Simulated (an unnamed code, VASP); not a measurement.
Given: the input of a run of VASP 6.6.1 on HfIn4SiO6.

The input INCAR:

```
SYSTEM = HfIn4SiO6
PREC = Accurate
ENCUT = 520
EDIFF = 1E-7
ISMEAR = -1
SIGMA = 0.05
LREAL = .False.
LASPH = .True.
NELM = 60
ALGO = Normal
ISIF = 2
LWAVE = .False.
LCHARG = .False.
GGA = PE
NBANDS = 63
KPAR = 4
```

KPOINTS

```
Automatic mesh
0
Gamma
  5 5 4
  0 0 0
```

Contents of POSCAR:

```
HfIn4SiO6
1.0
    3.2302300000     -5.5776800000     -0.0247000000
    3.2302300000      5.5776800000     -0.0247000000
   -1.4906800000      0.0000000000      6.3203000000
Hf In Si O
1 4 1 6
Direct
    0.1017800000      0.1017800000      0.0091200000
    0.7922200000      0.4820400000      0.0081800000
    0.4820400000      0.7922200000      0.0081800000
    0.5447200000      0.2198300000      0.4839800000
    0.2198300000      0.5447200000      0.4839800000
    0.8543300000      0.8543300000      0.4452300000
    0.8350000000      0.5882200000      0.3810400000
    0.5882200000      0.8350000000      0.3810400000
    0.0289900000      0.0289900000      0.2950000000
    0.9792000000      0.9792000000      0.6955500000
    0.4285200000      0.1451400000      0.0743500000
    0.1451400000      0.4285200000      0.0743500000
```

Potentials or basis: VASP PAW PBE potentials, release 64 (Hf_pv, In_d, Si, O).

Launch:

```sh
$ cat potpaw_PBE.64/Hf_pv/POTCAR potpaw_PBE.64/In_d/POTCAR potpaw_PBE.64/Si/POTCAR potpaw_PBE.64/O/POTCAR > POTCAR
$ mpirun -np 4 vasp_std > vasp.out
```

Question: Translate it to the unnamed code. Potentials there: unnamed-code PAW.

Answer: As run (the cutoff follows the program's own potentials):

File input.yaml:

```yaml
crystal:
  lattice:
    - [3.23023, -5.57768, -0.0247]
    - [3.23023, 5.57768, -0.0247]
    - [-1.49068, 0.0, 6.3203]
  atoms:
    - { symbol: Hf, position: [0.10178, 0.10178, 0.00912] }
    - { symbol: In, position: [0.79222, 0.48204, 0.00818] }
    - { symbol: In, position: [0.48204, 0.79222, 0.00818] }
    - { symbol: In, position: [0.54472, 0.21983, 0.48398] }
    - { symbol: In, position: [0.21983, 0.54472, 0.48398] }
    - { symbol: Si, position: [0.85433, 0.85433, 0.44523] }
    - { symbol: O, position: [0.835, 0.58822, 0.38104] }
    - { symbol: O, position: [0.58822, 0.835, 0.38104] }
    - { symbol: O, position: [0.02899, 0.02899, 0.295] }
    - { symbol: O, position: [0.9792, 0.9792, 0.69555] }
    - { symbol: O, position: [0.42852, 0.14514, 0.07435] }
    - { symbol: O, position: [0.14514, 0.42852, 0.07435] }
hamiltonian:
  xc: pbe
  pseudopotentials: { kind: paw }
kpoints:
  mp_grid: { grid: [5, 5, 4] }
scf:
  occupations: { method: fermi_dirac, width: 0.05 }
output:
  forces: true
  stress: true
  eigenvalues: true
```

Potentials or basis: unnamed-code PAW.

Launch:

```console
$ dft run input.yaml --threads 8 --pin off --max-ram 20480MiB --backend cpu --events-out ev --progress --plain --runs-dir out
```

Both were run:

|  | VASP | unnamed code | unnamed code less VASP |
| --- | --- | --- | --- |
| gap on the k mesh at the Fermi level (eV) | 0.63 | 0.64 | +0.011 |
| least direct gap on the mesh (eV) | 0.89 | 0.90 | +0.010 |
| pressure (GPa) | -0.3 | 0.0 | +0.25 |
| largest component of the traceless stress (GPa) | 0.12 | 0.01 | -0.112 |
| rms of the force components (eV/Å) | 0.052 | 0.002 | -0.0497 |

Atom by atom the forces differ by 0.052 eV/Å (rms over components). With one functional, cell and mesh, what is left measures potentials, basis and numerics. The two sets of potentials don't hold the same shells in valence.

Caveats: spin-orbit coupling is left out, which moves the levels of the heavy elements; an odd mesh through Γ misses points on the zone boundary, where band edges often lie (VASP); odd divisions of the mesh miss points on the zone boundary, where band edges often lie, so the gap on the mesh can be too wide (unnamed code); the pressure holds a Pulay correction of +0.3 GPa for the finite cutoff (unnamed code). A hybrid or GW would open this gap; PBE tends to underestimate it.

How long it took:

|  | VASP | unnamed code |
| --- | --- | --- |
| wall time | not given | 6.7 s |
| run on | 4 cores (one MPI rank each) | 8 threads |
| processor | Intel Xeon 6975P-C (Granite Rapids) | Arm Neoverse V2 |
| launch command | `mpirun -np 4 vasp_std > vasp.out` | `dft run input.yaml --threads 8 --pin off --max-ram 20480MiB --backend cpu --events-out ev --progress --plain --runs-dir out` |

Each time is that of a single run on a shared host, so it is rough. A time includes anything else that the run computed. The unnamed code was a development build.
